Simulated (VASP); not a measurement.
TaAlO3: relaxation of cell and atoms with PBE

The system is TaAlO3.

```xyz
10
Lattice="2.4400 1.4087 5.0010 -2.4400 1.4087 5.0010 0.0000 -2.8174 5.0010" Properties=species:S:1:pos:R:3 pbc="T T T"
Ta    0.0000    0.0000    9.8593
Ta    0.0000    0.0000    5.1437
Al    0.0000    0.0000   12.6993
Al    0.0000    0.0000    2.3037
O     1.7430    0.0531    8.6023
O    -0.9175    1.4829    8.6023
O    -0.8255   -1.5360    8.6023
O    -1.7430   -0.0531    6.4007
O     0.9175   -1.4829    6.4007
O     0.8255    1.5360    6.4007
```

The cell was built by a generator and needn't be a form met in nature.

* Program: VASP 6.6.1
* Task: relaxation of cell and atoms
* Functional: PBE
* Potentials or basis: VASP PAW PBE potentials, release 64 (Ta_pv, Al, O)
* Cutoff: 520 eV
* k mesh: 8 × 8 × 8
* Occupations: gaussian, width 0.1 eV
* Spin: no spin polarisation
* Further INCAR settings: ALGO = Normal; EDIFF = 1e-06; IBRION = 2; EDIFFG = -0.01; NSW = 90; ISIF = 3

* Relaxed volume: 10.33 Å³/atom
* Relaxed cell: a = 5.746 Å, b = 5.746 Å, c = 5.746 Å, α = 50.26°, β = 50.26°, γ = 50.26°
* Space group after relaxing (to 0.05 Å): R-3 (No. 148)
* Energy gained by relaxing: 0.3 meV/atom
* Ionic steps: 8
* Pressure after relaxing: 0.0 GPa
* Largest force after relaxing: 0.003 eV/Å
* Band gap on the k mesh: none (metal or under the smearing width)

Forces in eV/Å, atoms in the order of the input:
```
Ta   0.000  0.000  0.003
Ta   0.000  0.000 -0.003
Al   0.000  0.000  0.001
Al   0.000  0.000 -0.001
O   -0.001  0.000 -0.001
O    0.001  0.000 -0.001
O    0.000  0.001 -0.001
O    0.001  0.000  0.001
O   -0.001  0.000  0.001
O    0.000 -0.001  0.001
```

The path:
```
step  energy change (eV)  largest force (eV/Å)  pressure (GPa)  volume (Å³)
   1              0.0000                0.1014            0.38       103.14
   2             -0.0017                0.0429           -0.51       103.50
   3             -0.0017                0.0455           -0.43       103.47
   4             -0.0024                0.0248            0.14       103.22
   5             -0.0024                0.0207            0.03       103.27
   6             -0.0025                0.0116            0.01       103.27
   7             -0.0025                0.0165            0.00       103.27
   8             -0.0026                0.0034            0.00       103.27
```

Final structure:
```xyz
10
Lattice="2.4400 1.4087 5.0076 -2.4400 1.4087 5.0076 0.0000 -2.8174 5.0076" Properties=species:S:1:pos:R:3 pbc="T T T"
Ta    0.0000    0.0000    9.8735
Ta    0.0000    0.0000    5.1494
Al    0.0000    0.0000   12.7152
Al    0.0000    0.0000    2.3076
O     1.7396    0.0576    8.6079
O    -0.9197    1.4777    8.6079
O    -0.8199   -1.5353    8.6079
O    -1.7396   -0.0576    6.4149
O     0.9197   -1.4777    6.4149
O     0.8199    1.5353    6.4149
```

Levels at points of the mesh, in eV from the Fermi level:
```tsv
k point	band 30	band 31	band 32	band 33	band 34	band 35
(0.00, 0.00, 0.00)	-3.66	-0.39	0.81	0.81	1.28	1.28
(0.50, 0.00, 0.00)	-3.81	-1.05	-0.29	0.06	2.50	2.67
(0.50, 0.50, 0.00)	-3.99	-0.84	-0.39	0.20	2.58	2.66
(0.50, 0.50, 0.50)	-3.94	0.41	0.89	0.89	1.60	1.60
```

It took 11 min on 4 MPI ranks on Intel(R) Xeon(R) Platinum 8259CL CPU @ 2.50GHz (Skylake/Cascade Lake) (shared host), peak memory 0.54 GiB a rank.

The run has no spin-orbit coupling, so splittings on Ta are missing.
